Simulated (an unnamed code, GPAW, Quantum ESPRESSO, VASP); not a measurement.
# NaCl (Fm-3m, 2 atoms in the cell) computed with different codes at matched settings

Self-consistent single point.

```xyz
2
Lattice="0.0000 2.8200 2.8200 2.8200 0.0000 2.8200 2.8200 2.8200 0.0000" Properties=species:S:1:pos:R:3 pbc="T T T"
Na     0.0000     0.0000     0.0000
Cl     2.8200     2.8200     2.8200
```

Shared settings, as the unnamed code writes them: kpoints.mp_grid.grid = 10 10 10; scf.occupations.method = fermi_dirac; scf.occupations.width = 0.0015 Ry. Potentials and cutoffs stand in the table.

```tsv
code	model	pressure (GPa)	gap on the mesh (eV)	cutoff
VASP	LDA (PZ), VASP's LDA PAW potentials (set 64)	–	4.696	300 eV
GPAW	LDA (Perdew-Wang 92), GPAW PAW datasets LDA (gpaw-data 1.0.1)	-2.34	4.696	800 eV
Quantum ESPRESSO	LDA (PZ), GBRV 1.5 ultrasoft (LDA) pseudopotentials	-2.33	4.686	40 Ry
unnamed code	LDA (PW92), default PAW files made with PBE	-2.43	4.692	default
```

A dash marks a value that a program does not give, or that is left out as unsure.

Gaps are read on the mesh.

The spread over the programs that give each value: pressure within 0.10 GPa; gap on the mesh within 0.010 eV.

The unnamed code's pressure is given at a fixed set of plane waves, as the other plane-wave codes print theirs. The same LDA comes in different parametrisations, which differ slightly.

VASP's run is marked for a possible Pulay error in its stress at this cutoff; no cutoff test was made.

The starting cell has typed, rounded lattice constants, without a prior relaxation at this level.

Left out of this page: ABINIT, CP2K, Elk, FLEUR and SIESTA (not drawn, or without a comparable value).

Keys are those of the unnamed code.
